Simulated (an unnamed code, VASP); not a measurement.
# MoS2 in two plane-wave programs, part 2 of 2

Aim: how closely do two programs agree when they are given the same cell, functional and k mesh? The structure shown is the start of the unnamed-code relaxation below; VASP solves that cell, so the two are compared at the walk's first step.

VASP 6.6.1 and the unnamed code.

So far. Step 4 (Comparison): The forces differ by 1.6 meV/Å r.m.s., which is 2.9 % of the r.m.s. force of 0.055 eV/Å (both taken over all components). Where the cell holds vacuum, a pressure given here is an average over it and none of the material.

## Step 6: VASP: single point, PBEsol, start cell, pair 2

Level of this step: PBEsol, no spin polarisation; plane waves and PAW (Mo_sv, S) (VASP).

The same cell, functional and mesh now go to VASP, with its own data sets.

The input, INCAR:

```
SYSTEM = MoS2
PREC = Accurate
ENCUT = 400
EDIFF = 1E-06
NELM = 120
ISMEAR = 0
SIGMA = 0.01
LREAL = .FALSE.
ALGO = Normal
GGA = PS
NBANDS = 19
LASPH = .TRUE.
LORBIT = 11
LWAVE = .FALSE.
LCHARG = .FALSE.
ISIF = 2
LDIPOL = .TRUE.
IDIPOL = 3
DIPOL = 0.5 0.5 0.333
LVHAR = .TRUE.
GGA_COMPAT = .FALSE.
EFERMI = MIDGAP
NELMDL = -8
KPAR = 2
```

The input, POSCAR:

```
MoS2
1.0
    3.1406000642      0.0000000000      0.0000000000
   -1.5703000321      2.7470378331      0.0000000000
    0.0000000000      0.0000000000     30.0000000000
Mo S
1 2
Direct
    0.3333334143      0.6666668285      0.3333333333
    0.6666666162      0.3333332322      0.3852806999
    0.6666666162      0.3333332322      0.2813859666
```

The input, KPOINTS:

```
Automatic mesh
0
Gamma
12 12 1
0 0 0
```

The projector-augmented-wave data sets are Mo_sv and S (PBE family, release 64).

Command:

```sh
$ mpirun -np 2 vasp_std
```

Numbers of over 12 decimals in the logs are rounded to 6 here.

Log:

```text
[banner, memory and clock lines left out]
running    2 mpi-ranks, on    1 nodes
[...]
[... a notice as in an earlier step ...]

 LDA part: xc-table for (Slater+PW92), standard interpolation
 POSCAR, INCAR and KPOINTS ok, starting setup
[...]
entering main loop
       N       E                     dE             d eps       ncg     rms          rms(c)
DAV:   1     0.131962797041E+03    0.13196E+03   -0.11796E+04  2306   0.838E+02
DAV:   2    -0.131948932725E+02   -0.14516E+03   -0.14097E+03  2312   0.200E+02
DAV:   3    -0.247708383532E+02   -0.11576E+02   -0.11531E+02  2263   0.528E+01
DAV:   4    -0.249034895486E+02   -0.13265E+00   -0.13235E+00  2126   0.643E+00
[...]
DAV:  24    -0.234187424308E+02   -0.48854E-05   -0.14253E-07  1504   0.101E-03    0.474E-04
DAV:  25    -0.234187441074E+02   -0.16765E-05   -0.25100E-08  1229   0.567E-04    0.227E-04
DAV:  26    -0.234187447963E+02   -0.68892E-06   -0.71898E-09  1117   0.328E-04
   1 F= -.23418745E+02 E0= -.23418745E+02  d E =0.000000E+00
```

OUTCAR, selected parts (step 6):

```text
  Total       -0.3514131     -0.9574057     -0.4279282      0.0000000      0.0000000      0.0000000
  in kB       -2.1753541     -5.9266334     -2.6490064      0.0000000      0.0000000      0.0000000
  external PRESSURE =      -3.5836647 kB  Pullay stress =       0.0000000 kB

 POSITION                                       TOTAL-FORCE (eV/Angst)
 -----------------------------------------------------------------------------------
      0.00000      1.83136     10.00000         0.000000      0.063108      0.000000
      1.57030      0.91568     11.55842        -0.000000     -0.031554     -0.100816
      1.57030      0.91568      8.44158        -0.000000     -0.031554      0.100816
 -----------------------------------------------------------------------------------
    total drift:                                0.000011     -0.000152      0.000071

  FREE ENERGIE OF THE ION-ELECTRON SYSTEM (eV)
  ---------------------------------------------------
  free  energy   TOTEN  =       -23.4187447963 eV

  energy  without entropy=      -23.4187447963  energy(sigma->0) =      -23.41874480

[... 1 part as in an earlier step ...]

[... 2 further parts left out ...]
[key lines of the parts left out:]
E-fermi :  -2.4464
```

The run ends at a pressure of -0.36 GPa, with forces up to 0.11 eV/Å.

## Step 7: Comparison

Forces (eV/Å; atoms numbered as in POSCAR):

```tsv
atom	unnamed code x, y, z	VASP x, y, z
Mo1	0.000, 0.063, 0.000	0.000, 0.063, 0.000
S2	0.000, -0.032, -0.104	0.000, -0.032, -0.101
S3	0.000, -0.032, 0.104	0.000, -0.032, 0.101
```

The forces differ by 1.6 meV/Å r.m.s., which is 3.1 % of the r.m.s. force of 0.054 eV/Å (both taken over all components). Where the cell holds vacuum, a pressure given here is an average over it and none of the material.

## Step 8: unnamed code: relaxation, PBEsol

The two programs are compared at the cell with which this relaxation starts, whose forces are those of its first step.

The structure compared here is the start of the unnamed-code relaxation; VASP solves that cell, so the two are compared at the walk's first step.

The input, input.yaml:

```yaml
crystal:
  lattice:
    - [3.1406000642, 0.0, 0.0]
    - [-1.5703000321, 2.7742362275, 0.0]
    - [0.0, 0.0, 30.0]
  atoms:
    - { symbol: Mo, position: [0.3337171203, 0.6674342406, 0.3333333333] }
    - { symbol: S, position: [0.6664747732, 0.3329495464, 0.3850995516] }
    - { symbol: S, position: [0.6664747732, 0.3329495464, 0.2815671151] }
  periodic: [true, true, false]
kpoints:
  mp_grid: { grid: [12, 12, 1] }
hamiltonian:
  xc: pbesol
  pseudopotentials: { kind: paw, paw: { folder: soft_1 }, xc_functional: pbe }
scf:
  occupations: { method: fixed }
output:
  forces: true
  stress: true
  eigenvalues: true
relax:
  adjacent_minimum: "off"
  f_tol: 0.001
  max_steps: 60
```

Command:

```sh
$ dft run input.yaml --threads 4 --pin off --max-ram 16384MiB --backend cpu --events-out ev --progress --plain --runs-dir out
```

Log:

```text
[...]
Crystal: 3 atoms, lattice volume = 261.383 Å³
Basis set: ecut = 420 eV, 5109 PW (Γ), exchange–correlation on 48×48×432 points (8 copies of the dense FFT grid, shifted against one another)
Bands: 17, of which v1, the nominal top of the filled ones, is band 13 counted from 1 (12 counted from 0)
Symmetry: 4 space group operations
[...]
--- Relaxed structure (5 steps of the walk, 5 accepted, 0 SCFs on fresh bases) ---
  F+E_penalty+E_count = -6670.15985224 eV   max|allowed force component| = 7.640e-6 eV/Å
  cell:  # Å, volume = 261.3830 Å³
    - [3.1406000642, 0.0, 0.0]
    - [-1.5703000321, 2.7742362275, 0.0]
    - [0.0, 0.0, 30.0]
  atoms:
    - { symbol: Mo, position: [0.334071, 0.668142, 0.333333] }
    - { symbol: S, position: [0.666298, 0.332596, 0.384920] }
    - { symbol: S, position: [0.666298, 0.332596, 0.281747] }
[key lines of the parts left out:]
SCF converged after 4 iterations
Free energy (F): -6670.159852 eV
Fermi energy:    -5.958137 eV
P = ½ c Tr σ = -1.6381 N/m
```

Elapsed: 17 s, on 4 threads of Intel Xeon Platinum 8488C (Sapphire Rapids), shared host; peak memory 0.69 GiB.

## Step 9: VASP: single point, PBEsol, start cell, pair 3

The same cell, functional and mesh now go to VASP, with its own data sets.

INCAR is that of step 6.

The input, POSCAR:

```
MoS2
1.0
    3.1406000642      0.0000000000      0.0000000000
   -1.5703000321      2.7742362275      0.0000000000
    0.0000000000      0.0000000000     30.0000000000
Mo S
1 2
Direct
    0.3337170753      0.6674341506      0.3333333333
    0.6664748284      0.3329496569      0.3850995666
    0.6664748284      0.3329496569      0.2815671000
```

KPOINTS is that of step 6.

Command:

```sh
$ mpirun -np 2 vasp_std
```

Log:

```text
[... set-up lines as in an earlier step ...]
 entering main loop
       N       E                     dE             d eps       ncg     rms          rms(c)
DAV:   1     0.131260620107E+03    0.13126E+03   -0.11789E+04  2322   0.836E+02
DAV:   2    -0.130485891995E+02   -0.14431E+03   -0.13993E+03  2297   0.199E+02
DAV:   3    -0.247806678398E+02   -0.11732E+02   -0.11695E+02  2301   0.529E+01
DAV:   4    -0.249118871698E+02   -0.13122E+00   -0.13082E+00  2180   0.634E+00
[...]
DAV:  24    -0.234082189622E+02   -0.47802E-05   -0.14695E-07  1485   0.127E-03    0.589E-04
DAV:  25    -0.234082207100E+02   -0.17478E-05   -0.29055E-08  1235   0.711E-04    0.199E-04
DAV:  26    -0.234082213032E+02   -0.59317E-06   -0.71789E-09  1111   0.344E-04
   1 F= -.23408221E+02 E0= -.23408221E+02  d E =0.000000E+00
```

Parts of OUTCAR (step 9):

```text
  Total       -0.5179124     -1.6569669     -0.4209271      0.0000000      0.0000000      0.0000000
  in kB       -3.1746039    -10.1565707     -2.5801212      0.0000000      0.0000000      0.0000000
  external PRESSURE =      -5.3037653 kB  Pullay stress =       0.0000000 kB

 POSITION                                       TOTAL-FORCE (eV/Angst)
 -----------------------------------------------------------------------------------
      0.00000      1.85162     10.00000        -0.000000      0.055939     -0.000000
      1.57030      0.92368     11.55299         0.000000     -0.027969     -0.099002
      1.57030      0.92368      8.44701         0.000000     -0.027969      0.099002
 -----------------------------------------------------------------------------------
    total drift:                               -0.000001     -0.000029      0.000073

  FREE ENERGIE OF THE ION-ELECTRON SYSTEM (eV)
  ---------------------------------------------------
  free  energy   TOTEN  =       -23.4082213032 eV

  energy  without entropy=      -23.4082213032  energy(sigma->0) =      -23.40822130

[... 1 part as in an earlier step ...]

[... 2 further parts left out ...]
[key lines of the parts left out:]
E-fermi :  -2.5088
```

The run ends at a pressure of -0.53 GPa, with forces up to 0.10 eV/Å.

## Step 10: Differences

Forces (eV/Å; atoms numbered as in POSCAR):

```tsv
atom	unnamed code x, y, z	VASP x, y, z
Mo1	0.000, 0.056, 0.000	0.000, 0.056, 0.000
S2	0.000, -0.028, -0.103	0.000, -0.028, -0.099
S3	0.000, -0.028, 0.103	0.000, -0.028, 0.099
```

The forces differ by 1.8 meV/Å r.m.s., which is 3.4 % of the r.m.s. force of 0.052 eV/Å (both taken over all components). Where the cell holds vacuum, a pressure given here is an average over it and none of the material.

## Step 11: Results

```
r.m.s. force difference (single point, PBEsol, start cell, pair 1) : 1.6 meV/Å
r.m.s. force difference (single point, PBEsol, start cell, pair 2) : 1.6 meV/Å
r.m.s. force difference (single point, PBEsol, start cell, pair 3) : 1.8 meV/Å
```

The r.m.s. force difference is 1.8 meV/Å (single point, PBEsol, start cell, pair 3), within the 12 meV/Å picked in this series as the mark of a large difference. 13 further pairs of this series are not shown here. How closely two codes agree says nothing of how well the functional describes the real material.

[Lines on the potential files, build, host, timing and source positions are cut from VASP's logs without a mark.]

[Logs are printed without paths, hosts, clocks, repeated set-up lines and the standing remarks that a program may print on its own settings, such as how far it seeks lower states.]

[Hosts, paths, dates, database ids (printed as entryN), source tags and the programs' standing remarks are cut or masked in the printed files.]

[VASP runs that did not converge can be left out without a line of their own.]
